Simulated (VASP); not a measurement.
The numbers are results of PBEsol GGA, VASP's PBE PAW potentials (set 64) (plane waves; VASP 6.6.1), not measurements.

Input for VASP

**POSCAR**
```
PbI2 monolayer
1
    4.5384338235    -0.0000000000     0.0000000000
   -2.2692169117     3.9303991410     0.0000000000
    0.0000000000     0.0000000000    19.9039719909
I Pb
2 1
Direct
  0.6666670000   0.3333330000   0.4052420000
  0.3333330000   0.6666670000   0.5947580000
  0.0000000000   0.0000000000   0.5000000000
```

INCAR:
```
SYSTEM=PbI2 monolayer
PREC=Normal; ENCUT=400; LREAL=.FALSE.
LASPH=.TRUE.
EDIFF=1E-5; NELM=100; NELMIN=4
ALGO=Normal; LMAXMIX=4
ISMEAR=0; SIGMA=0.05
GGA=PS
IBRION=2; NSW=50; ISIF=4
EDIFFG=-0.03
LWAVE=.TRUE.; LCHARG=.FALSE.
```

### KPOINTS
```
Automatic mesh
0
Gamma
12 12 1
0 0 0
```

POTCAR, in this order: I Pb_d (PBE.64 set). Program: vasp_std.

**Question.** What does the run give for the energy per atom (σ→0)?

**Answer.** 
The energy per atom (σ→0) is -3101 meV/atom.

### OSZICAR
```
...
   2 F= -.93022166E+01 E0= -.93022166E+01  d E =-.738853E-03
       N       E                     dE             d eps       ncg     rms          rms(c)
DAV:   1    -0.930388484709E+01   -0.16688E-02   -0.28131E-01   684   0.330E+00    0.204E-01
DAV:   2    -0.930392269748E+01   -0.37850E-04   -0.14255E-02   786   0.921E-01    0.120E-01
DAV:   3    -0.930342018859E+01    0.50251E-03   -0.53235E-04   948   0.257E-01    0.596E-02
DAV:   4    -0.930325654509E+01    0.16364E-03   -0.17386E-04  1004   0.164E-01    0.138E-02
DAV:   5    -0.930326472232E+01   -0.81772E-05   -0.26955E-05   562   0.439E-02
   3 F= -.93032647E+01 E0= -.93032647E+01  d E =-.178697E-02
```

The cell is a sheet with vacuum, built from PbI2 (1T layered).
